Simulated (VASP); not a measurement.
Computed with PBE GGA, VASP's PBE PAW potentials (set 64) (plane waves; VASP).

The input files of a VASP run:

POSCAR:
```
TiSe2
1.0
  1.8054000000  -3.1270450000   0.0000000000
  1.8054000000   3.1270450000   0.0000000000
  0.0000000000   0.0000000000   6.1302000000
Ti Se
1 2
Cart
  0.0000000000   0.0000000000   0.0000000000
  1.8054000000   1.0423504180   1.5632010000
  1.8054000000  -1.0423504180   4.5669990000
```

**INCAR**
```
! general
SYSTEM =TiSe2
PREC   =Accurate
ENCUT  =400
LREAL  =F
LASPH  =T

! electronic loop
EDIFF  =1E-6
NELM   =100
ALGO   =Normal
LMAXMIX=4

! smearing
ISMEAR =1
SIGMA  =0.1

! functional
GGA    =PE

! ions
ISIF   =2

! output
LWAVE  =F
LCHARG =F
```

File KPOINTS:
```
kpoints
0
gamma
  7 7 4
```

POTCAR, in this order: Ti_sv Se (PBE.64 set). Program: vasp_std.

Question: Predict the energy per atom (σ→0), pressure, band gap (on the k-mesh).

Answer: 
```
Quantity                                                    Result
------------------------  ----------------------------------------
energy per atom (σ→0)                               -6.049 eV/atom
band gap (on the k-mesh)  none (metal, semimetal or under 0.01 eV)
pressure                                                 -3.27 GPa
```

### OSZICAR
```
...
DAV:   9    -0.181469518465E+02    0.45819E-01   -0.32004E-01  1096   0.415E+00    0.653E-01
DAV:  10    -0.181464931478E+02    0.45870E-03   -0.49729E-02  1208   0.157E+00    0.288E-01
DAV:  11    -0.181477175034E+02   -0.12244E-02   -0.33770E-02  1232   0.112E+00    0.305E-01
DAV:  12    -0.181460418281E+02    0.16757E-02   -0.90042E-03  1264   0.593E-01    0.517E-02
DAV:  13    -0.181460492987E+02   -0.74706E-05   -0.83007E-05   936   0.717E-02    0.335E-02
DAV:  14    -0.181460296981E+02    0.19601E-04   -0.10611E-04  1376   0.512E-02    0.822E-03
DAV:  15    -0.181460294582E+02    0.23994E-06   -0.84930E-06  1072   0.174E-02
   1 F= -.18146029E+02 E0= -.18146120E+02  d E =0.272334E-03
```

The compound is TiSe2 in the 1T layered structure. The cell was not relaxed at this level.
